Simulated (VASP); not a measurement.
Input:

```
Sr
1.0
    4.25634     0.00000     0.00000
    0.00000     6.01938     0.00000
    0.00000     0.00000    27.61948
Sr
6
Direct
  0.00000   0.00000   0.30743
  0.50000   0.50000   0.38459
  0.00000   0.00000   0.46021
  0.50000   0.50000   0.53979
  0.00000   0.00000   0.61541
  0.50000   0.50000   0.69257
```

The numbers are results of PBE GGA, VASP's PBE PAW potentials (set 64) (plane waves; VASP), not measurements. Numerical set-up: PREC = Normal, 400 eV cut-off, 7×5×1 Γ-centred mesh, first-order Methfessel-Paxton smearing of 0.10 eV, potentials Sr_sv.

Task: Estimate the energy per atom (σ→0), band gap (on the k-mesh) with the smallest direct gap where there is one.

Result: 
The band gap (on the k-mesh) is none (metal, semimetal or under 0.01 eV) and the energy per atom (σ→0) is -1.421 eV/atom.

Only differences to runs with the same potentials and settings are physical.

The cell is a thin slab with vacuum, built from Sr (fcc): (110) face.
